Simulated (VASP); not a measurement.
All values below come from PW91 GGA, VASP's PBE PAW potentials (set 64) (plane waves; VASP 6.6.1).

The input files of a VASP run:

File KPOINTS:
```
k-points along high-symmetry lines
8
Line-mode
Reciprocal
  0.000000   0.000000   0.000000 ! GAMMA
  0.500000   0.500000   0.000000 ! Y

  0.500000   0.500000   0.000000 ! Y
  0.500000   0.500000   0.000000 ! C_0

  0.500000  -0.500000   0.000000 ! SIGMA_0
  0.000000   0.000000   0.000000 ! GAMMA

  0.000000   0.000000   0.000000 ! GAMMA
  0.000000   0.000000   0.500000 ! Z

  0.000000   0.000000   0.500000 ! Z
  0.500000  -0.500000   0.500000 ! A_0

  0.500000   0.500000   0.500000 ! E_0
  0.500000   0.500000   0.500000 ! T

  0.500000   0.500000   0.500000 ! T
  0.500000   0.500000   0.000000 ! Y

  0.000000   0.000000   0.000000 ! GAMMA
  0.500000  -0.000000   0.000000 ! S

  0.500000  -0.000000   0.000000 ! S
  0.500000  -0.000000   0.500000 ! R

  0.500000  -0.000000   0.500000 ! R
  0.000000   0.000000   0.500000 ! Z

  0.000000   0.000000   0.500000 ! Z
  0.500000   0.500000   0.500000 ! T
```

**POSCAR**
```
MnF2
9.8501380
  0.5000000038   0.0000000000   0.0000000000
  0.0000000000   0.5000000038   0.0000000000
  0.0000000000   0.0000000000   0.3371693494
Mn F
2 4
Cartesian
  0.0000000000   0.0000000000   0.0000000000
  0.2500000019   0.2500000019   0.1685846747
  0.1517790618   0.1517790618   0.0000000000
  0.4017790637   0.0982209401   0.1685846747
  0.0982209401   0.4017790637   0.1685846747
  0.3482209420   0.3482209420   0.0000000000
```

### INCAR
```
# general
SYSTEM   =  MnF2
PREC     =  Accurate
ENCUT    =  520   # plane-wave cut-off (eV)
LREAL    =  .False.
LASPH    =  .True.   # aspherical one-centre terms
ICHARG   =  11

# electronic loop
EDIFF    =  1E-7   # SCF stop (eV)
NELM     =  100   # most electronic steps
ALGO     =  Normal   # blocked Davidson
LMAXMIX  =  4   # l cut-off of mixed one-centre charges

# smearing
ISMEAR   =  0
SIGMA    =  0.05

# functional
GGA      =  91

# spin
ISPIN    =  2
MAGMOM   =  4.5 -4.5 -0.0 2*0.0 -0.0

# output
LWAVE    =  .False.
LCHARG   =  .False.
LORBIT   =  11   # lm-projected
```

POTCAR, in this order: Mn_pv F (PBE.64 set). Program: vasp_std. Read from the step before: CHGCAR.

What VASP printed:

**OUTCAR**
```
 ion  position               nearest neighbor table
   1  0.000  0.000  0.000-   3 2.11   6 2.11   5 2.15   4 2.15   4 2.15   5 2.15
   2  0.500  0.500  0.500-   4 2.11   5 2.11   3 2.15   6 2.15   3 2.15   6 2.15
   3  0.304  0.304  0.000-   1 2.11   2 2.15   2 2.15
   4  0.804  0.196  0.500-   2 2.11   1 2.15   1 2.15
   5  0.196  0.804  0.500-   2 2.11   1 2.15   1 2.15
   6  0.696  0.696  0.000-   1 2.11   2 2.15   2 2.15
  LATTYP: Found a simple tetragonal cell.
 ALAT       =     4.9250690372
 C/A-ratio  =     0.6743386938
 Subroutine PRICEL returns:
 Original cell was already a primitive cell.
 Subroutine GETGRP returns: Found 16 space group operations
The static configuration has the point symmetry D_2h.
 The point group associated with its full space group is D_4h.
The dynamic configuration has the point symmetry D_2h.
The overall configuration has the point symmetry D_2h.
 Subroutine INISYM returns: Found 16 space group operations
   k-points           NKPTS =     88   k-points in BZ     NKDIM =     88   number of bands    NBANDS=     32
   number of dos      NEDOS =    301   number of ions     NIONS =      6
   total plane-waves  NPLWV =  44800
   dimension x,y,z NGX =    40 NGY =   40 NGZ =   28
   dimension x,y,z NGXF=    80 NGYF=   80 NGZF=   56
   ions per type =               2   4
   PREC   = accura    normal or accurate (medium, high low for compatibility)
   ISTART =      0    job   : 0-new  1-cont  2-samecut
   ICHARG =     11    charge: 1-file 2-atom 10-const
   ISPIN  =      2    spin polarized calculation?
   LNONCOLLINEAR =      F non collinear calculations
   LSORBIT =      F    spin-orbit coupling
   INIWAV =      1    electr: 0-lowe 1-rand  2-diag
   ENCUT  =  520.0 eV  38.22 Ry    6.18 a.u.   9.16  9.16  6.18*2*pi/ulx,y,z
   NELM   =    100;   NELMIN=  2; NELMDL= -5     # of ELM steps
   EDIFF  = 0.1E-06   stopping-criterion for ELM
   LREAL  =      F    real-space projection
   NLSPLINE    = F    spline interpolate recip. space projectors
   LMAXMIX     =    4 max onsite mixed and CHGCAR
   VOSKOWN=      0    Vosko Wilk Nusair interpolation
   EDIFFG = 0.1E-05   stopping-criterion for IOM
   NSW    =      0    number of steps for IOM
...
```

OSZICAR:
```
       N       E                     dE             d eps       ncg     rms          rms(c)
DAV:   1     0.655184098220E+03    0.65518E+03   -0.31598E+04 11744   0.189E+03
DAV:   2     0.215707867052E+02   -0.63361E+03   -0.60772E+03 13104   0.536E+02
DAV:   3    -0.376447437593E+02   -0.59216E+02   -0.58591E+02 12328   0.170E+02
DAV:   4    -0.390417685895E+02   -0.13970E+01   -0.13959E+01 12336   0.277E+01
DAV:   5    -0.390684484346E+02   -0.26680E-01   -0.26679E-01 12392   0.393E+00
DAV:   6    -0.390692519435E+02   -0.80351E-03   -0.80348E-03 12488   0.661E-01
DAV:   7    -0.390692854594E+02   -0.33516E-04   -0.33516E-04 12928   0.129E-01
DAV:   8    -0.390692870344E+02   -0.15750E-05   -0.15750E-05 11896   0.262E-02
DAV:   9    -0.390692871209E+02   -0.86513E-07   -0.86519E-07 10088   0.590E-03
   1 F= -.39069287E+02 E0= -.39069287E+02  d E =-.629088E-26  mag=     0.0000
```

File OUTCAR:
```



 magnetization (x)

# of ion       s       p       d       tot
------------------------------------------
    1        0.015   0.013   4.502   4.530
    2       -0.015  -0.013  -4.502  -4.530
    3       -0.002  -0.028   0.000  -0.030
    4        0.002   0.028   0.000   0.030
    5        0.002   0.028   0.000   0.030
    6       -0.002  -0.028   0.000  -0.030
--------------------------------------------------
tot         -0.000   0.000   0.000   0.000
```
(Selected blocks of OUTCAR.)

### OUTCAR
```
 val. band max:        2.3944853289   @ k =   0.5000   0.0000   0.0000

 cond. band min:       4.6304737689   @ k =   0.0000   0.0000   0.0000



 spin component 1

 k-point     1 :       0.0000    0.0000    0.0000
  band No.  band energies     occupation
      1     -46.9203      1.00000
      2     -46.8565      1.00000
      3     -46.8507      1.00000
      4     -42.2011      1.00000
      5     -42.1456      1.00000
      6     -42.1410      1.00000
      7     -21.3520      1.00000
      8     -20.8642      1.00000
      9     -20.8567      1.00000
     10     -20.7995      1.00000
     11      -4.8447      1.00000
     12      -3.8858      1.00000
     13      -3.4094      1.00000
     14      -3.3326      1.00000
     15      -2.9308      1.00000
     16      -2.8843      1.00000
     17      -2.8797      1.00000
     18      -2.8392      1.00000
     19      -2.0024      1.00000
     20      -1.6396      1.00000
     21      -1.6212      1.00000
     22      -1.3309      1.00000
     23       0.7964      1.00000
     24       1.0338      1.00000
     25       1.1891      1.00000
     26       2.0275      1.00000
     27       2.3345      1.00000
     28       4.6305      0.00000
     29       4.8295      0.00000
     30       5.2943      0.00000
     31       5.3025      0.00000
     32       6.2221      0.00000

 k-point     2 :       0.0714    0.0714    0.0000
  band No.  band energies     occupation
      1     -46.9203      1.00000
      2     -46.8565      1.00000
      3     -46.8507      1.00000
      4     -42.2011      1.00000
      5     -42.1456      1.00000
      6     -42.1410      1.00000
      7     -21.3421      1.00000
      8     -20.8761      1.00000
      9     -20.8582      1.00000
     10     -20.7981      1.00000
     11      -4.8080      1.00000
     12      -3.8718      1.00000
     13      -3.3913      1.00000
     14      -3.3342      1.00000
     15      -2.9778      1.00000
...
```

The density is held fixed in this step, so its total energy and stress have no physical meaning.

The compound is MnF2 in the rutile structure. It was relaxed first.
